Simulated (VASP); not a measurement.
OSZICAR of a VASP run on Tb (hcp):

### OSZICAR
```
       N       E                     dE             d eps       ncg     rms          rms(c)
DAV:   1     0.477217858055E+02    0.47722E+02   -0.90145E+03  1664   0.125E+03
DAV:   2    -0.217693521792E+01   -0.49899E+02   -0.48885E+02  1739   0.262E+02
DAV:   3    -0.437198915127E+01   -0.21951E+01   -0.20180E+01  2273   0.317E+01
DAV:   4    -0.442193399465E+01   -0.49945E-01   -0.49448E-01  1900   0.479E+00
DAV:   5    -0.442324514911E+01   -0.13112E-02   -0.13107E-02  2331   0.624E-01    0.243E+01
DAV:   6    -0.442791905466E+01   -0.46739E-02   -0.21508E-02  1929   0.126E+00    0.145E+01
DAV:   7    -0.443925709511E+01   -0.11338E-01   -0.40254E-02  1876   0.173E+00    0.235E-01
DAV:   8    -0.443902494914E+01    0.23215E-03   -0.21642E-03  1904   0.377E-01    0.683E-02
DAV:   9    -0.443903997967E+01   -0.15031E-04   -0.22594E-04  2039   0.117E-01    0.346E-02
DAV:  10    -0.443903528676E+01    0.46929E-05   -0.35449E-05  1874   0.449E-02    0.400E-02
DAV:  11    -0.443903626350E+01   -0.97674E-06   -0.51902E-06  1879   0.166E-02
   1 F= -.44390363E+01 E0= -.44390345E+01  d E =-.443904E+01
```

Q: Which electronic solver shows in the log?

A: It is blocked Davidson (ALGO = Normal, or the opening steps of other solvers). The INCAR had ALGO = Normal.

Q: Can the final energy be trusted as converged?

A: The calculation finished and met its thresholds. It stopped with EDIFF = 1E-6, NELM = 100, NSW = 60 and EDIFFG = -0.01 after 1 ionic step (vdW-DF-cx, plane waves, VASP's PBE PAW potentials (set 64)). The 4f electrons are frozen in the core of the lanthanide potential, so the 4f levels and their magnetism are missing, and the run was not spin-polarised.

The metal is Tb in the hcp structure. It was relaxed first. The start is the result of an earlier pass.
